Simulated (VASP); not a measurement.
Here is the system:

```xyz
3
Lattice="0.0000 3.6237 3.6237 3.6237 0.0000 3.6237 3.6237 3.6237 0.0000" Properties=species:S:1:pos:R:3 pbc="T T T"
Na     1.8119     1.8119     1.8119
Na     5.4356     5.4356     5.4356
Te     7.2475     3.6237     3.6237
```

All values below come from PBEsol GGA, VASP's PBE PAW potentials (set 64) (plane waves; VASP). Numerical set-up: 400 eV cut-off, 7×7×7 Γ-centred mesh, Gaussian smearing of 0.010 eV, potentials Na_pv Te.

Unless said otherwise, spin-orbit coupling is left out, though it shifts the bands of the heavy elements here.

Question: Predict the energy per atom (σ→0), band gap (on the k-mesh) with the smallest direct gap where there is one.

Answer: 
The band gap (on the k-mesh) is 2.01 eV. The smallest direct gap (on the k-mesh) is 2.01 eV and the energy per atom (σ→0) is -3.007 eV/atom.

The absolute energy has meaning only against runs of the same code, potentials and settings.

The structure comes from a computed database's Na2Te entry (Fm-3m); how it stands against other phases isn't given here. It was relaxed first.
